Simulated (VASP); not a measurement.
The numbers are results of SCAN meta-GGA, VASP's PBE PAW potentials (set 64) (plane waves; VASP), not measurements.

VASP input:

### INCAR
```
# general
SYSTEM =LiI
PREC   =Accurate
ENCUT  =520
LREAL  =.FALSE.
LASPH  =.TRUE.

# electronic loop
EDIFF  =1E-7
NELM   =100
ALGO   =Normal
LMAXMIX=4
LMIXTAU=.TRUE.

# smearing
ISMEAR =0
SIGMA  =0.05

# functional
METAGGA=SCAN

# ions
ISIF   =2

# output
LWAVE  =.FALSE.
LCHARG =.FALSE.
```

### POSCAR
```
LiI
1.0
  0.0000000000   3.0435520326   3.0435520326
  3.0435520326   0.0000000000   3.0435520326
  3.0435520326   3.0435520326   0.0000000000
Li I
1 1
Cartesian
  0.0000000000   0.0000000000   0.0000000000
  3.0435520326   3.0435520326   3.0435520326
```

KPOINTS:
```
Automatic mesh
0
Gamma
8 8 8
0 0 0
```

POTCAR, in this order: Li_sv I (PBE.64 set). Program: vasp_std.

### Question
What will the output report for the number of irreducible k-points (NKPTS), largest plane-wave count, number of space-group operations, FFT grid (NGX, NGY, NGZ)?

### Answer

The number of irreducible k-points (NKPTS) comes out as 29 and the largest plane-wave count is 1540. The number of space-group operations is 48 and the FFT grid (NGX, NGY, NGZ) is 32 × 32 × 32.

The compound is LiI in the rock salt structure. This cell is one point of a volume scan, at 1.06 of the reference volume.
